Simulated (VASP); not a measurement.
Computed with PBE GGA, VASP's PBE PAW potentials (set 64) (plane waves; VASP 6.6.1).

The input files of a VASP run:

File POSCAR:
```
HgSe
4.4795780
  0.0000000000   0.7071067855   0.7071067855
  0.7071067855   0.0000000000   0.7071067855
  0.7071067855   0.7071067855   0.0000000000
Hg Se
1 1
direct
  0.0000000000   0.0000000000   0.0000000000
  0.7500000000   0.7500000000   0.7500000000
```

### INCAR
```
SYSTEM = HgSe
PREC = Accurate
ENCUT = 150
EDIFF = 1E-6
NELM = 100
ALGO = Normal
LREAL = .FALSE.
LASPH = .TRUE.
ISMEAR = 1
SIGMA = 0.2
GGA = PE
LMAXMIX = 6
LWAVE = .FALSE.
LCHARG = .FALSE.
ISIF = 2
```

**KPOINTS**
```
Automatic mesh
0
Gamma
4 4 4
0.5 0.5 0.5
```

POTCAR, in this order: Hg Se (PBE.64 set). Program: vasp_std.

Question: What will the output report for the number of irreducible k-points (NKPTS), largest plane-wave count, number of space-group operations, FFT grid (NGX, NGY, NGZ)?

Answer: 
```json
{
 "number of irreducible k-points (NKPTS)": "10",
 "largest_plane_wave_count": "274",
 "number_of_space_group_operations": "24",
 "FFT grid (NGX, NGY, NGZ)": "18 × 18 × 18"
}
```

The structure comes from a computed database's HgSe entry; how it stands against other phases isn't given here. The cell was not relaxed at this level. The k-mesh is coarse (spacing up to 0.43 per Å, 2π included), so the numbers may not be converged in it. The run is one of a series of settings (ENCUT = 150, ISMEAR = 1, SIGMA = 0.2, KPOINTS 4×4×4 Γ-centred mesh shifted by (0.5, 0.5, 0.5) against the base run), some of them coarse on purpose.
